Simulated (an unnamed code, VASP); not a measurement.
## Bi (bilayer of bismuthene) in two plane-wave programs

Wanted: the spread between two codes on one cell, functional and k mesh. The cell is taken from a series of runs on this material, whose earlier steps may have relaxed, scaled, displaced or heated it; both programs get it as it stands.

Method: plane waves, with VASP 6.6.1 beside it; single point at PBE with D3(BJ) and single point at PBE with D3(BJ), spin-orbit coupling, in the unnamed code.

### Step 1. Starting point

The cell holds 4 atoms: 4 Bi. Cell: a = 4.276 Å, b = 4.276 Å, c = 23.613 Å, α = 90.0°, β = 90.0°, γ = 120.0°. As first built, before any earlier steps moved the atoms (in the runner's words): upper sheet turned by 180 degrees, shifted by (0.33, 0.67). Vacuum lies along c.

Coordinates:

```xyz
4
Lattice="4.2759 0.0000 0.0000 -2.1379 3.7030 0.0000 0.0000 0.0000 23.6125" Properties=species:S:1:pos:R:3
Bi    0.0000    2.4687    8.6840
Bi    2.1379    1.2343   10.4427
Bi    0.0000    0.0000   13.1674
Bi    2.1379    1.2343   14.9309
```

### Step 2. VASP: single point, PBE with D3(BJ)

A single point gives forces, pressure and levels at one fixed geometry, so differences don't come from the geometry; what else differs is listed under the comparison.

Lines of VASP's logs that name or quote its potential files are left out.

Input file INCAR:

```
SYSTEM = Bi
PREC = Accurate
ENCUT = 520
EDIFF = 1E-06
NELM = 100
ISMEAR = 0
SIGMA = 0.03
LREAL = .FALSE.
ALGO = Normal
GGA = PE
IVDW = 12
NBANDS = 42
LORBIT = 11
LWAVE = .FALSE.
LCHARG = .FALSE.
KPAR = 2
ISIF = 0
LDIPOL = .TRUE.
IDIPOL = 3
DIPOL = 0.5 0.5 0.5
LVHAR = .TRUE.
```

Input file POSCAR:

```
Bi
1.0
    4.2758563424      0.0000000000      0.0000000000
   -2.1379281712      3.7030002154      0.0000000000
    0.0000000000      0.0000000000     23.6125176944
Bi
4
Direct
    0.3333333300      0.6666666700      0.3677730458
    0.6666666700      0.3333333300      0.4422510729
    0.0000000000      0.0000000000      0.5576444734
    0.6666666700      0.3333333300      0.6323314080
```

Input file KPOINTS:

```
Automatic mesh
0
Gamma
9 9 1
0 0 0
```

The projector-augmented-wave data sets are Bi_d_GW (PBE family, release 64).

Launch:

```
$ mpirun -np 2 vasp_std
```

Numbers of over 12 decimals in the logs are rounded to 6 here.

Output:

```text
[banner, memory and clock lines left out]
running    2 mpi-ranks, on    1 nodes
 distrk:  each k-point on    1 cores,    2 groups
 distr:  one band on    1 cores,    1 groups

 POSCAR found type information on POSCAR Bi
 POSCAR found :  1 types and       4 ions
 LDA part: xc-table for (Slater+PW92), standard interpolation
 POSCAR, INCAR and KPOINTS ok, starting setup
 FFT: planning ... GRIDC
 FFT: planning ... GRID_SOFT
 FFT: planning ... GRID
 WAVECAR not read
 entering main loop
       N       E                     dE             d eps       ncg     rms          rms(c)
DAV:   1     0.106787023521E+04    0.10679E+04   -0.40836E+04  1282   0.190E+03
DAV:   2     0.153554835904E+03   -0.91432E+03   -0.89887E+03  1060   0.638E+02
DAV:   3     0.130636775266E+00   -0.15342E+03   -0.15072E+03  1520   0.388E+02
DAV:   4    -0.148570244223E+02   -0.14988E+02   -0.14956E+02  1680   0.156E+02
DAV:   5    -0.152222807644E+02   -0.36526E+00   -0.36514E+00  1584   0.297E+01    0.568E+00
DAV:   6    -0.151725563261E+02    0.49724E-01   -0.11755E-01  1664   0.725E+00    0.337E+00
DAV:   7    -0.151550848821E+02    0.17471E-01   -0.20500E-01  1566   0.838E+00    0.422E-01
DAV:   8    -0.151446846652E+02    0.10400E-01   -0.14396E-01  1680   0.716E+00    0.204E-01
DAV:   9    -0.151444356196E+02    0.24905E-03   -0.16770E-02  1560   0.189E+00    0.151E-01
DAV:  10    -0.151442581822E+02    0.17744E-03   -0.50906E-03  1608   0.964E-01    0.528E-02
DAV:  11    -0.151441421999E+02    0.11598E-03   -0.53600E-04  1632   0.484E-01    0.361E-02
DAV:  12    -0.151440728604E+02    0.69340E-04   -0.33035E-04  1456   0.264E-01    0.177E-02
DAV:  13    -0.151441237017E+02   -0.50841E-04   -0.59485E-05  1512   0.851E-02    0.113E-02
DAV:  14    -0.151442358287E+02   -0.11213E-03   -0.43990E-05   820   0.630E-02    0.553E-03
DAV:  15    -0.151443038417E+02   -0.68013E-04   -0.21256E-05  1476   0.725E-02    0.544E-03
DAV:  16    -0.151443514406E+02   -0.47599E-04   -0.45945E-06   864   0.259E-02    0.184E-03
DAV:  17    -0.151443739750E+02   -0.22534E-04   -0.33550E-06   840   0.193E-02    0.160E-03
DAV:  18    -0.151443848915E+02   -0.10917E-04   -0.15587E-06   844   0.179E-02    0.943E-04
DAV:  19    -0.151443884156E+02   -0.35241E-05   -0.32041E-07   852   0.796E-03    0.699E-04
DAV:  20    -0.151443944228E+02   -0.60072E-05   -0.31602E-07   826   0.781E-03    0.451E-04
DAV:  21    -0.151443960503E+02   -0.16275E-05   -0.38965E-07   786   0.465E-03    0.465E-04
DAV:  22    -0.151444013948E+02   -0.53444E-05   -0.14212E-07   776   0.528E-03    0.202E-04
DAV:  23    -0.151444039322E+02   -0.25374E-05   -0.85412E-08   794   0.333E-03    0.180E-04
DAV:  24    -0.151444044990E+02   -0.56682E-06   -0.25881E-08   732   0.250E-03
   1 F= -.16451814E+02 E0= -.16451814E+02  d E =-.299471E-11
```

From OUTCAR (step 2):

```text
ion  position               nearest neighbor table
   1  0.333  0.667  0.368-   2 3.03   2 3.03   2 3.03
   2  0.667  0.333  0.442-   1 3.03   1 3.03   1 3.03
   3  0.000  0.000  0.558-   4 3.03   4 3.03   4 3.03
   4  0.667  0.333  0.632-   3 3.03   3 3.03   3 3.03

  LATTYP: Found a hexagonal cell.
 ALAT       =     4.2758563424
 C/A-ratio  =     5.5222897599

 Subroutine GETGRP returns: Found  6 space group operations
 (whereof  6 operations were pure point group operations)

The static configuration has the point symmetry C_3v.

 Found     12 irreducible k-points:

   k-points           NKPTS =     12   k-points in BZ     NKDIM =     12   number of bands    NBANDS=     42

   dimension x,y,z NGX =    32 NGY =   32 NGZ =  180
   dimension x,y,z NGXF=    64 NGYF=   64 NGZF=  360

   ENCUT  =  520.0 eV  38.22 Ry    6.18 a.u.   7.95  7.95 43.90*2*pi/ulx,y,z

   NELECT =      68.0000    total number of electrons

 k-points in reciprocal lattice and weights: Automatic mesh
   0.00000000  0.00000000  0.00000000       0.012
   0.11111111 -0.00000000  0.00000000       0.074
   0.22222222 -0.00000000  0.00000000       0.074
   0.33333333  0.00000000  0.00000000       0.074
   0.44444444 -0.00000000  0.00000000       0.074
   0.11111111  0.11111111  0.00000000       0.074
   0.22222222  0.11111111  0.00000000       0.148
   0.33333333  0.11111111  0.00000000       0.148
   0.44444444  0.11111111  0.00000000       0.074
   0.22222222  0.22222222  0.00000000       0.074
   0.33333333  0.22222222  0.00000000       0.148
   0.33333333  0.33333333  0.00000000       0.025

 dipolmoment           0.000000      0.000000     -0.008801 electrons x Angstroem

 average (electrostatic) potential at core
       1 -61.2881       2 -61.3352       3 -61.4338       4 -61.3933

 E-fermi :  -1.1511

 k-point     1 :       0.0000    0.0000    0.0000
  band No.  band energies     occupation
    ...
     30      -1.8426      2.00000
     31      -1.6455      2.00000
     32      -1.6455      2.00000
     33      -1.2824      2.00000
     34      -1.2824      2.00000
     35      -1.0192      0.00000
     36       0.8130      0.00000
     37       0.8130      0.00000
     38       0.8876      0.00000
     39       1.2833      0.00000
    ...

 k-point     2 :       0.1111   -0.0000    0.0000
  band No.  band energies     occupation
    ...
     30      -2.7641      2.00000
     31      -2.4001      2.00000
     32      -1.9480      2.00000
     33      -1.5131      2.00000
     34      -1.3271      2.00000
     35      -0.1055      0.00000
     36       0.1071      0.00000
     37       0.9506      0.00000
     38       0.9657      0.00000
     39       1.5478      0.00000
    ...

 k-point     3 :       0.2222   -0.0000    0.0000
  band No.  band energies     occupation
    ...
     30      -3.6731      2.00000
     31      -2.6299      2.00000
     32      -2.5004      2.00000
     33      -2.0397      2.00000
     34      -1.9875      2.00000
     35      -0.6515      0.00000
     36       0.1141      0.00000
     37       1.0941      0.00000
     38       1.4659      0.00000
     39       2.0185      0.00000
    ...

 Edisp (eV)   -1.30741

  energy-cutoff  :      520.00
  volume of cell :      373.87
      direct lattice vectors                 reciprocal lattice vectors
     4.275856342  0.000000000  0.000000000     0.233871281  0.135025647  0.000000000
    -2.137928171  3.703000215  0.000000000     0.000000000  0.270051294  0.000000000
     0.000000000  0.000000000 23.612517694     0.000000000  0.000000000  0.042350418

 POSITION                                       TOTAL-FORCE (eV/Angst)
 -----------------------------------------------------------------------------------
     -0.00000      2.46867      8.68405        -0.000000      0.000000      0.036465
      2.13793      1.23433     10.44266         0.000000     -0.000000     -0.046278
      0.00000      0.00000     13.16739        -0.000000     -0.000000      0.046389
      2.13793      1.23433     14.93094        -0.000000      0.000000     -0.036576
 -----------------------------------------------------------------------------------
    total drift:                               -0.000033      0.000019      0.000441

  FREE ENERGIE OF THE ION-ELECTRON SYSTEM (eV)
  ---------------------------------------------------
  free  energy   TOTEN  =       -16.4518143706 eV

  energy  without entropy=      -16.4518143705  energy(sigma->0) =      -16.45181437

 vacuum level on the upper side and lower side of the slab         2.579         2.680

 total charge
# of ion       s       p       d       f       tot
--------------------------------------------------
    1        3.528   1.369   9.916   0.010  14.822
    2        3.535   1.359   9.927   0.011  14.832
    3        3.540   1.354   9.924   0.012  14.830
    4        3.529   1.365   9.916   0.010  14.820
--------------------------------------------------
tot         14.130   5.447  39.683   0.043  59.304

[... 3 further parts left out ...]
```

### Step 3. The unnamed code: single point, PBE with D3(BJ)

The unnamed code runs on its default PAW (the set named soft_2) files.

The same cell, functional, mesh and smearing now go to the unnamed code, which takes its cutoff from its data sets.

Input file input.yaml:

```yaml
crystal:
  lattice:
    - [4.2758563424, 0.0, 0.0]
    - [-2.1379281712, 3.7030002154, 0.0]
    - [0.0, 0.0, 23.6125176944]
  atoms:
    - { symbol: Bi, position: [0.33333333, 0.66666667, 0.3677730458] }
    - { symbol: Bi, position: [0.66666667, 0.33333333, 0.4422510729] }
    - { symbol: Bi, position: [0.0, 0.0, 0.5576444734] }
    - { symbol: Bi, position: [0.66666667, 0.33333333, 0.632331408] }
hamiltonian:
  xc: pbe
  pseudopotentials: { kind: paw }
  dispersion: d3bj
kpoints:
  mp_grid: { grid: [9, 9, 1] }
  band_path:
    path:
      - [0.0, 0.0, 0.0]
      - [0.03846, 0.0, 0.0]
      - [0.07692, 0.0, 0.0]
      - [0.15385, 0.0, 0.0]
      - [0.19231, 0.0, 0.0]
      - [0.26923, 0.0, 0.0]
      - [0.30769, 0.0, 0.0]
      - [0.34615, 0.0, 0.0]
      - [0.42308, 0.0, 0.0]
      - [0.46154, 0.0, 0.0]
      - [0.5, 0.0, 0.0]
      - [0.48718, 0.02564, 0.0]
      - [0.47436, 0.05128, 0.0]
      - [0.44872, 0.10256, 0.0]
      - [0.4359, 0.12821, 0.0]
      - [0.41026, 0.17949, 0.0]
      - [0.39744, 0.20513, 0.0]
      - [0.37179, 0.25641, 0.0]
      - [0.35897, 0.28205, 0.0]
      - [0.34615, 0.30769, 0.0]
      - [0.33333, 0.33333, 0.0]
      - [0.30769, 0.30769, 0.0]
      - [0.25641, 0.25641, 0.0]
      - [0.23077, 0.23077, 0.0]
      - [0.20513, 0.20513, 0.0]
      - [0.15385, 0.15385, 0.0]
      - [0.12821, 0.12821, 0.0]
      - [0.07692, 0.07692, 0.0]
      - [0.05128, 0.05128, 0.0]
      - [0.0, 0.0, 0.0]
    npoints: 1
scf:
  occupations: { method: gaussian, width: 0.03 }
  n_extra_bands: 8
efield:
  axis: 3
  dipole_correction: true
  ramp_width: 0.04
output:
  forces: true
  eigenvalues: true
```

Launch:

```
$ dft run input.yaml --threads 2 --pin off --max-ram 4608MiB --backend cpu --events-out ev --progress --plain --runs-dir out
```

Output:

```text
scf.n_extra_bands = 8 over 30 filled bands (N_el = 60.0): the run solves 38 bands
Engine: dft, aarch64-unknown-linux-gnu
Pseudopotentials: kind: paw
Pseudopotential: Bi, paw, valence charge 15, recommended cutoff 420 eV (normal), Bi.paw
Functional definition: PBE
  parameter kappa = 0.804
  parameter beta = 0.066725
  exchange = pbe_x(kappa = kappa, mu = beta*pi^2/3)
  correlation = pbe_c(beta = beta)
Crystal: 4 atoms, lattice volume = 373.869 Å³
Basis set: ecut = 420 eV, 7309 PW (Γ), exchange–correlation on 60×60×320 points (8 copies of the dense FFT grid, shifted against one another)
Bands: 38, of which v1, the nominal top of the filled ones, is band 30 counted from 1 (29 counted from 0)
Symmetry: 6 space group operations
Space group: P3m1 (ITA 156), of the structure as read, at distance tolerance 7.2e-5 Å
k-points: 12 of 81 (time reversal used)
Non-local potential: Bi, projectors of the file, l = 0: 2, l = 1: 2, l = 2: 2, l = 3: 2
PAW form: soft (Blöchl's): semilocal exchange-correlation on the pseudo side does not see the compensation charge
PAW one-centre angular grid: Bi, 590 points (default); XC on 64 Gauss nodes
Initial density: superposition of atomic densities (neutral atoms: chi_scale 0, normalization atom), corrected by the library's trained network
Initial wavefunctions: pseudopotential atomic-orbital guess
Functional: x = pbe(κ = 0.804, μ = 0.219515), c = pbe(β = 0.066725)
SCF iter   1: F=—  HF=-49587.137020 eV  |F-HF|=—  |Δ(HF+E_count)|=         —  Δρ=9.55e-4  dr2=3.61e-2  ethr=1.77e-3  p=-0.013 e·Å  D=-6.42e-3 V/Å  ΔV_dip=0.15 eV  dr2_dipole=1.60e-2  V_vac-E_F(+/−)=4.00/3.85 eV  ⟨swp⟩=9.0  Hψ=2227  notcnv=0  defer=2
efield: sawtooth ramp at fractional position 0.9801 (placed from the atoms, in the widest stretch of the axis that holds none; the zero of the levels goes with the place), width 0.0400; the density the first Hamiltonian is built on has a dipole p = -0.013 e·Å; the dipole correction subtracts the counter field D = -6.42e-3 V/Å, which shifts the + side's vacuum level by +0.15 eV against the − side's; the planar-averaged density in the ramp window peaks in size at 1.7e-5 e/Å³
preconditioner: auto → Resta (q_TF=auto, 2.011 Å⁻¹)  ε∞=2.0  [insulator: Δε(μ)=0.288 eV  Ē_g=8.400 eV  σ=0.030 eV  W_gap=1.00  n_scr=68 (ndim 8)  ℏωp=8.6 eV  f_vac=0.577  D(μ)=0.00/eV (n_scr^D=0)  ε∞_Penn≈2.0  vacuum switching on, ρ_ref=5.1e-3 e/Å³]
SCF iter   2: F=—  HF=-49587.169329 eV  |F-HF|=—  |Δ(HF+E_count)|=   3.23e-2  Δρ=2.25e-3  dr2=4.21e-1  ethr=6.02e-5  p=0.052 e·Å  D=2.52e-2 V/Å  ΔV_dip=-0.60 eV  dr2_dipole=2.08e-1  V_vac-E_F(+/−)=3.48/4.08 eV  ⟨swp⟩=3.3  Hψ=990  notcnv=0  defer=27
SCF iter   3: F=—  HF=-49587.136738 eV  |F-HF|=—  |Δ(HF+E_count)|=   3.26e-2  Δρ=4.68e-4  dr2=6.19e-3  ethr=6.02e-5  p=-0.001 e·Å  D=-3.74e-4 V/Å  ΔV_dip=0.01 eV  dr2_dipole=2.31e-3  V_vac-E_F(+/−)=3.83/3.82 eV  ⟨swp⟩=3.7  Hψ=608  notcnv=0  defer=27
SCF iter   4: F=—  HF=-49587.136974 eV  |F-HF|=—  |Δ(HF+E_count)|=   2.36e-4  Δρ=3.11e-4  dr2=2.61e-3  ethr=1.03e-5  p=0.007 e·Å  D=3.24e-3 V/Å  ΔV_dip=-0.08 eV  dr2_dipole=3.82e-5  V_vac-E_F(+/−)=3.79/3.87 eV  ⟨swp⟩=2.0  Hψ=540  notcnv=0  defer=28
SCF iter   5: F=—  HF=-49587.137027 eV  |F-HF|=—  |Δ(HF+E_count)|=   5.29e-5  Δρ=1.14e-4  dr2=5.52e-5  ethr=4.34e-6  p=0.008 e·Å  D=3.80e-3 V/Å  ΔV_dip=-0.09 eV  dr2_dipole=6.30e-8  V_vac-E_F(+/−)=3.75/3.83 eV  ⟨swp⟩=1.8  Hψ=472  notcnv=0  defer=30
SCF iter   6: F=—  HF=-49587.136842 eV  |F-HF|=—  |Δ(HF+E_count)|=   1.85e-4  Δρ=3.93e-5  dr2=6.44e-6  ethr=9.21e-8  p=0.009 e·Å  D=4.21e-3 V/Å  ΔV_dip=-0.10 eV  dr2_dipole=2.40e-7  V_vac-E_F(+/−)=3.73/3.83 eV  ⟨swp⟩=2.0  Hψ=563  notcnv=0  defer=30
SCF iter   7: F=—  HF=-49587.136848 eV  |F-HF|=—  |Δ(HF+E_count)|=   6.25e-6  Δρ=8.01e-6  dr2=3.97e-7  ethr=1.07e-8  p=0.009 e·Å  D=4.26e-3 V/Å  ΔV_dip=-0.10 eV  dr2_dipole=1.41e-8  V_vac-E_F(+/−)=3.73/3.83 eV  ⟨swp⟩=2.0  Hψ=534  notcnv=0  defer=30
SCF iter   8: F=-49587.136849 eV  HF=-49587.136849 eV  |F-HF|=7.87e-8  |Δ(HF+E_count)|=   7.38e-7  Δρ=2.42e-6  dr2=2.53e-8  ethr=1.67e-10  p=0.009 e·Å  D=4.28e-3 V/Å  ΔV_dip=-0.10 eV  dr2_dipole=8.94e-10  V_vac-E_F(+/−)=3.73/3.83 eV  ⟨swp⟩=15.2  Hψ=2579  notcnv=0
SCF 1 converged in 8 iterations: F = -49587.136849 eV  dr2 = 2.53e-8
  greatest PAW one-centre occupation: 0.987 electrons in one spin orbital (limit 2), on the Bi atom at site 1 (counted from 0), in its partial waves of l = 2
NSCF: frozen V_eff on 30 k-points
efield: sawtooth ramp at fractional position 0.9801 (kept from the solve that this one continues, or follows in the run), width 0.0400; the density the first Hamiltonian is built on has a dipole p = 0.009 e·Å; the dipole correction subtracts the counter field D = 4.28e-3 V/Å, which shifts the + side's vacuum level by -0.10 eV against the − side's; the planar-averaged density in the ramp window peaks in size at 4.9e-6 e/Å³
SCF converged after 8 iterations
Free energy (F): -49587.136849 eV
Harris-Foulkes:  -49587.136849 eV  (|F-HF|=7.87e-8)
Internal energy: -49587.136849 eV  (E = F + TS)
E sigma→0 (E₀):  -49587.136849 eV
Fermi energy:    1.388772 eV
Dipole field:    D = 0.004306 V/Å  (p = 0.008897 e·Å, saw-weighted, corrected)
Work function:   Φ+ = 3.7282 eV   Φ− = 3.8298 eV
Levels:          The Fermi level and band energies are counted from a zero that moves with the ramp; work functions are not
--- Per-component energies (eV) ---
  E_band       = -941.345252
  E_kinetic    = 1210.266820
  E_local      = -39536.566877  (includes V_loc(G=0)·N_el)
  E_nonlocal   = 2237.116131
  E_hartree    = 18433.735169
  E_xc         = -603.809557
  E_vxc        = -575.239118  (∫ρ·V_xc dr)
  E_paw        = -42652.999959  (= ΣΔE_a)
  E_vpaw       = -1144.387106  (= ΣTr[D̂ρ^β])
  E_aug_tail   = -0.001744  (compensation charges beyond the density's cutoff)
  E_efield     = 0.000019  (sawtooth field / dipole correction)
  E_vefield    = 0.000357  (∫n·V_field dr)
  E_ewald      = 11326.430778
  E_disp       = -1.307629  (pairwise vdW)
  E_smearing   = -0.000000  (= −TS)
  E_closure    = 0.000000  (closes the sum)
  Σ components = -49587.136849   (vs F -49587.136849, Δ=0.00e0)
--- Forces (eV/Å), atoms counted from 1 ---
  atom   1  Bi    -0.00000000     0.00000000     0.03884036
  atom   2  Bi     0.00000000    -0.00000000    -0.04770047
  atom   3  Bi    -0.00000000     0.00000000     0.04747511
  atom   4  Bi     0.00000000    -0.00000000    -0.03860208
  max |Σ_I F_I| component: 1.29e-5 eV/Å
--- Band table (eV; the first three rows and the last of 12) ---
  k-point 0: bands = [... 26 lower, 0.8904, 0.8904, 1.2534, 1.2534, 1.5234, 3.3497, 3.3497, 3.4278, ... 4 higher]
  k-point 1: bands = [... 26 lower, 0.1368, 0.5877, 1.0225, 1.2118, 2.4343, 2.6465, 3.4898, 3.5027, ... 4 higher]
  k-point 2: bands = [... 26 lower, -0.0929, 0.0353, 0.4994, 0.5481, 1.8876, 2.6527, 3.6313, 4.0048, ... 4 higher]
  k-point 11: bands = [... 26 lower, -1.8730, -1.0393, -1.0391, -0.3905, 2.0040, 2.2286, 3.4274, 4.4503, ... 4 higher]
```

It took 30 s on 2 threads of Arm Neoverse N1, shared host; peak memory 0.58 GiB.

### Step 4. Side by side

Known differences besides the potentials themselves: the data sets hold 60 valence electrons in the unnamed code (default PAW (the set named soft_2) files) and 68 in VASP; the cutoff is 420 eV in the unnamed code and 520 eV in VASP; VASP leaves aspherical gradient terms in its spheres out (LASPH is not set), the unnamed code keeps them. Total energies have different zeros and are not compared.

Both answers:

```tsv
quantity	unnamed code	VASP	difference
gap on the k mesh (eV)	0.270	0.263	+0.007
```

Forces (eV/Å; atoms numbered as in POSCAR):

```tsv
atom	unnamed code x, y, z	VASP x, y, z
Bi1	0.000, 0.000, 0.039	0.000, 0.000, 0.036
Bi2	0.000, 0.000, -0.048	0.000, 0.000, -0.046
Bi3	0.000, 0.000, 0.047	0.000, 0.000, 0.046
Bi4	0.000, 0.000, -0.039	0.000, 0.000, -0.037
```

The forces differ by 1.0 meV/Å r.m.s., which is 4.3 % of the r.m.s. force of 0.02 eV/Å (both taken over all components). A gap on the mesh is an upper bound, since the band edges may lie between its points; neither run holds spin-orbit coupling, which can move the band edges of a compound of Bi.

### Step 5. What the set-up changes

Further runs change the set-up of one program: the unnamed code's method, potentials or start, or VASP's data sets, cutoff or form of LDA. The table gives the unnamed code less VASP for each quantity, since a change that brings one quantity closer may part another.

```tsv
run	r.m.s. force difference (meV/Å)	gap on the k mesh (eV)
as above	1.0	0.0069
VASP with the data sets Bi_d	8.2	0.014
```

[end of part 1 of 2]

[Lines on the potential files, build, host, timing and source positions are cut from VASP's logs without a mark.]

[Logs are printed without paths, hosts, clocks, repeated set-up lines and the standing remarks that a program may print on its own settings, such as how far it seeks lower states.]

[Hosts, paths, dates, database ids (printed as entryN), source tags and the programs' standing remarks are cut or masked in the printed files.]
